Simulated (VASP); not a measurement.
VASP runs on MgB2 (AlB2 type) share one base input (PBE GGA, plane waves, VASP's PBE PAW potentials (set 64)) and change the settings named in each case.

INCAR:
```
ALGO = Normal
EDIFF = 1E-6
ENCUT = 520
GGA = PE
ISIF = 2
ISMEAR = 1
LASPH = .TRUE.
LCHARG = .FALSE.
LREAL = .FALSE.
LWAVE = .FALSE.
NELM = 100
PREC = Accurate
SIGMA = 0.1
SYSTEM = MgB2
```

File POSCAR:
```
MgB2
1
    1.5033750000    -2.7403260000     0.0000000000
    1.5033750000     2.7403260000     0.0000000000
    0.0000000000     0.0000000000     3.5143660000
Mg B
1 2
Direct
  0.0000000000   0.0000000000   0.0000000000
  0.3333330000   0.6666670000   0.5000000000
  0.6968860000   0.3635520000   0.5000000000
```

### KPOINTS
```
Automatic mesh
0
Gamma
10 10 8
0 0 0
```

POTCAR, in this order: Mg B (PBE.64 set). Program: vasp_std.

```
change                           E(σ→0) (eV/atom)  largest force (eV/Å)  −TS (eV)  irreducible k-points
-------------------------------  ----------------  --------------------  --------  --------------------
base run                                  -5.0796                 0.996    0.0000                   260
KPOINTS 3×3×2 Γ-centred mesh              -4.9225                 1.069   -0.0040                    10
KPOINTS 5×5×4 Γ-centred mesh              -5.0747                 1.248   -0.0013                    39
KPOINTS 8×8×6 Γ-centred mesh              -5.0784                 0.888    0.0001                   136
KPOINTS 11×11×9 Γ-centred mesh            -5.0802                 0.991    0.0001                   305
KPOINTS 12×12×10 Γ-centred mesh           -5.0788                 0.952   -0.0003                   444
KPOINTS 13×13×10 Γ-centred mesh           -5.0801                 0.948    0.0002                   510
KPOINTS 15×15×12 Γ-centred mesh           -5.0797                 0.980    0.0000                   791
```

Left out are runs that ran out of time, are held back, or changed the cell or the kind of run, fixed moments of cells without a moment, rows past the twelfth, gaps on odd meshes, pressures of charged cells and columns that move by less than the noise.

The compound is MgB2 in the AlB2 type structure. The cell was not relaxed at this level, it is distorted from the ideal structure.
